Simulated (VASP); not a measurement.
# MnFe3 (P1) in VASP: single point with PBE

Aim: the single point of MnFe3 with PBE.

All numbers are computed with VASP 6.6.1; they aren't measurements. Logs are shortened: lines on timing, memory, paths and dates and some standing lists are left out, and cuts for length are marked.

## 1. The cell of the first run

The typed cell holds 4 atoms: a = 3.187 Å, b = 3.128 Å, c = 2.990 Å, α = 89.97°, β = 91.00°, γ = 92.15°.

## 2. Single point, PBE

Input file INCAR:

```
ALGO     = Normal         # electronic algorithm
EDIFF    = 1E-6           # SCF threshold, eV
ENCUT    = 600            # plane-wave cutoff, eV
GGA      = PE             # functional
GGA_COMPAT= False        
ISIF     = 2              # what is computed and relaxed
ISMEAR   = -1             # smearing method
LASPH    = True           # aspherical terms in the spheres
LCHARG   = False          # write CHGCAR
LREAL    = False          # projectors in reciprocal space
LWAVE    = False          # write WAVECAR
NBANDS   = 26             # bands
NELM     = 120            # most SCF steps
PREC     = Accurate       # precision mode
SIGMA    = 0.15           # smearing width, eV
```

Input file KPOINTS:

```
Automatic mesh
0
Gamma
  2 2 2
  0.5 0.5 0.5
```

Input file POSCAR:

```
MnFe3
1.0
    3.1861680000     -0.0593590000     -0.0267960000
   -0.0593590000      3.1277790000      0.0004720000
   -0.0267960000      0.0004720000      2.9901240000
Mn Fe
1 3
Direct
    0.4116410000      0.3784900000      0.9912370000
    0.4072290000      0.8468480000      1.4672970000
    0.9461150000      0.3172230000      1.4823610000
    0.9198850000      0.8241100000      0.9895460000
```

Potentials or basis: VASP PAW PBE potentials, release 64 (Mn_pv, Fe).

Command:

```bash
$ cat potpaw_PBE.64/Mn_pv/POTCAR potpaw_PBE.64/Fe/POTCAR > POTCAR
$ mpirun -np 1 vasp_std > vasp.out
```

OUTCAR:

```text
EDIFF = 1E-6
   ENCUT = 600
   GGA = PE
   ISIF = 2
   ISMEAR = -1
   LASPH = True
   LREAL = False
   NELM = 120
   PREC = Accurate

 ion  position               nearest neighbor table
   1  0.412  0.378  0.991-   2 2.04   4 2.10   3 2.11   3 2.11   4 2.14   2 2.14   2 2.19   3 2.24
                             2 2.28   4 2.29   3 2.32   4 2.42
   2  0.407  0.847  0.467-   1 2.04   4 2.09   3 2.12   1 2.14   3 2.17   1 2.19   4 2.19   3 2.22
                             4 2.22   4 2.24   1 2.28   3 2.43
   3  0.946  0.317  0.482-   1 2.11   1 2.11   2 2.12   4 2.13   4 2.16   4 2.17   2 2.17   4 2.20
                             2 2.22   1 2.24   1 2.32   2 2.43
   4  0.920  0.824  0.990-   2 2.09   1 2.10   3 2.13   1 2.14   3 2.16   3 2.17   2 2.19   3 2.20
                             2 2.22   2 2.24   1 2.29   1 2.42

  LATTYP: Found a triclinic cell.
 ALAT       =     3.1868335446
 B/A-ratio  =     0.9816459501
 C/A-ratio  =     0.9383119825
 COS(alpha) =     0.0004787247
 COS(beta)  =     0.0173702185
 COS(gamma) =     0.0375948646

  Lattice vectors:

 A1 = (   3.1861680000,  -0.0593590000,  -0.0267960000)
 A2 = (   0.0593590000,  -3.1277790000,  -0.0004720000)
 A3 = (   0.0267960000,  -0.0004720000,  -2.9901240000)

Analysis of symmetry for initial positions (statically):
=====================================================================
 Subroutine PRICEL returns:
 Original cell was already a primitive cell.

 Routine SETGRP: Setting up the symmetry group for a
 triclinic supercell.

 Subroutine GETGRP returns: Found  1 space group operations
 (whereof  1 operations were pure point group operations)
 out of a pool of  2 trial point group operations.

The static configuration has the point symmetry C_1 .

Analysis of symmetry for dynamics (positions and initial velocities):
=====================================================================
 Subroutine PRICEL returns:
 Original cell was already a primitive cell.

 Routine SETGRP: Setting up the symmetry group for a
 triclinic supercell.

 Subroutine GETGRP returns: Found  1 space group operations
 (whereof  1 operations were pure point group operations)
 out of a pool of  2 trial point group operations.

The dynamic configuration has the point symmetry C_1 .

 Subroutine INISYM returns: Found  1 space group operations
 (whereof  1 operations are pure point group operations),
 and found     1 'primitive' translations

----------------------------------------------------------------------------------------

                                     Primitive cell

  volume of cell :      29.7857

  direct lattice vectors                    reciprocal lattice vectors
     3.186168000 -0.059359000 -0.026796000     0.313991310  0.005958504  0.002812893
    -0.059359000  3.127779000  0.000472000     0.005958504  0.319828763  0.000002911
    -0.026796000  0.000472000  2.990124000     0.002812893  0.000002911  0.334459498

  length of vectors
     3.186833545  3.128342243  2.990244101     0.314060439  0.319884263  0.334471327

  position of ions in fractional coordinates (direct lattice)
     0.411641000  0.378490000  0.991237000
     0.407229000  0.846848000  0.467297000
     0.946115000  0.317223000  0.482361000
     0.919885000  0.824110000  0.989546000

  ion indices of the primitive-cell ions
   primitive index   ion index
                 1           1
                 2           2
                 3           3
                 4           4

----------------------------------------------------------------------------------------

 KPOINTS: Automatic mesh

Automatic generation of k-mesh.
 Grid dimensions read from file:
 generate k-points for:    2    2    2

 Generating k-lattice:

  Cartesian coordinates                     Fractional coordinates (reciprocal lattice)
     0.156995655  0.002979252  0.001406446     0.500000000 -0.000000000  0.000000000
     0.002979252  0.159914382  0.000001456     0.000000000  0.500000000  0.000000000
     0.001406446  0.000001456  0.167229749    -0.000000000  0.000000000  0.500000000

  Length of vectors
     0.157030219  0.159942131  0.167235663

  Shift w.r.t. Gamma in fractional coordinates (k-lattice)
     0.500000000  0.500000000  0.500000000

 Subroutine IBZKPT returns following result:
 ===========================================

 Found      4 irreducible k-points:

 Following reciprocal coordinates:
            Coordinates               Weight
  0.250000  0.250000  0.250000      2.000000
 -0.250000  0.250000  0.250000      2.000000
  0.250000 -0.250000  0.250000      2.000000
 -0.250000 -0.250000  0.250000      2.000000
   k-points           NKPTS =      4   k-points in BZ     NKDIM =      4   number of bands    NBANDS=     26
   number of dos      NEDOS =    301   number of ions     NIONS =      4
   total plane-waves  NPLWV =  18816
   dimension x,y,z NGX =    28 NGY =   28 NGZ =   24
   dimension x,y,z NGXF=    56 NGYF=   56 NGZF=   48
   ions per type =               1   3
   NGX,Y,Z   is equivalent  to a cutoff of  14.61, 14.88, 13.34 a.u.
   NGXF,Y,Z  is equivalent  to a cutoff of  29.21, 29.76, 26.69 a.u.
 SYSTEM =  unknown system
   PREC   = accura    normal or accurate (medium, high low for compatibility)
   ISTART =      0    job   : 0-new  1-cont  2-samecut
   ICHARG =      2    charge: 1-file 2-atom 10-const
   ISPIN  =      1    spin polarized calculation?
   LNONCOLLINEAR =      F non collinear calculations
   LSORBIT =      F    spin-orbit coupling
   LASPH  =      T    aspherical Exc in radial PAW
   ENCUT  =  600.0 eV  44.10 Ry    6.64 a.u.   6.36  6.25  5.97*2*pi/ulx,y,z
   NELM   =    120;   NELMIN=  2; NELMDL= -5     # of ELM steps
   EDIFF  = 0.1E-05   stopping-criterion for ELM
   LREAL  =      F    real-space projection
   EDIFFG = 0.1E-04   stopping-criterion for IOM
   NSW    =      0    number of steps for IOM
   IBRION =     -1    ionic relax: 0-MD 1-quasi-New 2-CG
   NFREE  =      0    steps in history (QN), initial steepest desc. (CG)
   ISIF   =      2    stress and relaxation
   ISYM   =      2    0-nonsym 1-usesym 2-fastsym
   POTIM  = 0.5000    time-step for ionic-motion
   TEBEG  =    0.0;   TEEND  =   0.0 temperature during run
   PSTRESS=    0.0 pullay stress
   NELECT =      37.0000    total number of electrons
   NUPDOWN=      -1.0000    fix difference up-down
   EMIN   =  10.00;   EMAX   =-10.00  energy-range for DOS
   EFERMI =   0.00;   METHOD = LEGACY
   ISMEAR =    -1;   SIGMA  =   0.15  broadening in eV -4-tet -1-fermi 0-gaus
   EFERMI_NEDOS =   21; number of points for ismear=-14 and -15
   IALGO  =     38    algorithm
   IMIX   =      4    mixing-type and parameters
     AMIX     =   0.40;   BMIX     =  1.00
     AMIX_MAG =   1.60;   BMIX_MAG =  1.00
  volume/ion in A,a.u.               =       7.45        50.25
  Fermi-wavevector in a.u.,A,eV,Ry     =   1.759839  3.325613 42.137682  3.097032
  Thomas-Fermi vector in A             =   2.828722
   LORBIT       =      0    0 simple, 1 ext, 2 COOP (PROOUT), +10 PAW based schemes
   GGA     = PE    functional components
   LHFCALC =     F    Hartree Fock is set to
   AEXX    =    0.0000 exact exchange contribution
   IVDW    =     0    specifies the selected vdW correction
   LEPSILON=     F    determine dielectric tensor
   LRPA    =     F    only Hartree local field effects (RPA)
 non-spin polarized calculation
  energy-cutoff  :      600.00
  volume of cell :       29.79
 maximum number of plane-waves:       998
 NGX is ok and might be reduce to    28
   NGX = 13   NGY = 13   NGZ = 11

 number of electron      36.9999992 magnetization

 Free energy of the ion-electron system (eV)
  ---------------------------------------------------
  ext. energy  EPLUGINS =         0.00000000
  ---------------------------------------------------
  free energy    TOTEN  =       -27.97522294 eV

  energy without entropy =      -27.59935904  energy(sigma->0) =      -27.78729099

 E-fermi :  12.1639     XC(G=0): -15.8713

 val. band max:       12.1219871085   @ k =   0.2500   0.2500   0.2500
 cond. band min:      12.7391079062   @ k =   0.2500  -0.2500   0.2500
 fundamental gap:      0.6171207978
 Fermi energy:        12.1639170394

 k-point     1 :       0.2500    0.2500    0.2500
  band No.  band energies     occupation
      1     -36.0881      2.00000
      2     -36.0205      2.00000
      3     -35.9744      2.00000
      4       4.8829      2.00000
      5       6.3215      2.00000
      6       6.5126      2.00000
[... 18 lines left out ...]
     25      18.2439      0.00000
     26      18.5677      0.00000

 k-point     2 :      -0.2500    0.2500    0.2500
  band No.  band energies     occupation
      1     -36.0705      2.00000
      2     -36.0128      2.00000
      3     -35.9871      2.00000
      4       4.7620      2.00000
      5       6.2022      2.00000
      6       6.4779      2.00000
[... 18 lines left out ...]
     25      18.6365      0.00000
     26      18.6883      0.00000

 k-point     3 :       0.2500   -0.2500    0.2500
  band No.  band energies     occupation
      1     -36.0697      2.00000
      2     -36.0337      2.00000
      3     -35.9707      2.00000
      4       4.8087      2.00000
      5       6.2701      2.00000
      6       6.4580      2.00000
[... 18 lines left out ...]
     25      18.5122      0.00000
     26      18.7840      0.00000

 k-point     4 :      -0.2500   -0.2500    0.2500
  band No.  band energies     occupation
      1     -36.0845      2.00000
      2     -36.0173      2.00000
      3     -35.9758      2.00000
      4       4.8538      2.00000
      5       6.2162      2.00000
      6       6.5080      2.00000
[... 18 lines left out ...]
     25      18.3486      0.00000
     26      18.4668      0.00000

------------------------ aborting loop because EDIFF is reached ----------------------------------------

  FORCE on cell =-STRESS in cart. coord.  units (eV):
  Direction    XX          YY          ZZ          XY          YZ          ZX
  --------------------------------------------------------------------------------------
  -------------------------------------------------------------------------------------
  Total       37.5425371     38.3809100     40.6100628      2.3338999      0.7943417      1.5499603
  in kB     2019.4196710   2064.5158938   2184.4224159    125.5408851     42.7277794     83.3726343
  external PRESSURE =    2089.4526602 kB  Pullay stress =       0.0000000 kB

 VOLUME and BASIS-vectors are now :
 -----------------------------------------------------------------------------
  energy-cutoff  :      600.00
  volume of cell :       29.79
      direct lattice vectors                 reciprocal lattice vectors
     3.186168000 -0.059359000 -0.026796000     0.313991310  0.005958504  0.002812893
    -0.059359000  3.127779000  0.000472000     0.005958504  0.319828763  0.000002911
    -0.026796000  0.000472000  2.990124000     0.002812893  0.000002911  0.334459498

 POSITION                                       TOTAL-FORCE (eV/Angst)
 -----------------------------------------------------------------------------------
      1.26253      1.15987      2.95307         1.646912     -3.033001     -0.835850
      1.23471      2.62480      1.38676         2.433063      0.256735      1.801741
      2.98273      0.93627      1.41712        -3.369172      1.017179      0.241963
      2.85547      2.52350      2.93460        -0.710803      1.759087     -1.207854
 -----------------------------------------------------------------------------------
    total drift:                               -0.000140     -0.000392     -0.000149

  FREE ENERGIE OF THE ION-ELECTRON SYSTEM (eV)
  ---------------------------------------------------
  free  energy   TOTEN  =       -27.9752229396 eV

  energy  without entropy=      -27.5993590400  energy(sigma->0) =      -27.78729099
```

Wall time 11 s (1 thread of Intel Xeon Platinum 8259CL at 2.50GHz (Skylake/Cascade Lake), shared host); peak memory 0.14 GiB.

What came out:

```yaml
Free_energy: -27.9752 eV
Pressure: 208.9 GPa
Largest_force: 3.551 eV/Å
Band_gap_on_the_k_mesh: zero (an odd number of electrons rules out a gap without spin polarisation)
```

Forces on the atoms (eV/Å):
```
Mn   1.647 -3.033 -0.836
Fe   2.433  0.257  1.802
Fe  -3.369  1.017  0.242
Fe  -0.711  1.759 -1.208
```

Stress tensor (GPa, compression positive):
```
201.94  12.55   8.34
 12.55 206.45   4.27
  8.34   4.27 218.44
```

Caveat: the k points lie up to 1.05 Å⁻¹ apart, too coarse for converged energies and pressures of a metal; atoms lie so close that the PAW spheres overlap strongly, which falsifies energies and pressures; the run has no spin polarisation; forces of over 1 eV/Å act on the atoms, so gaps and moduli don't describe the material at rest. Spin polarisation is off, so any magnetic state and its effect on volume and gap are missing.

The gap in the log of VASP goes by the Fermi energy; the results here count the filled bands.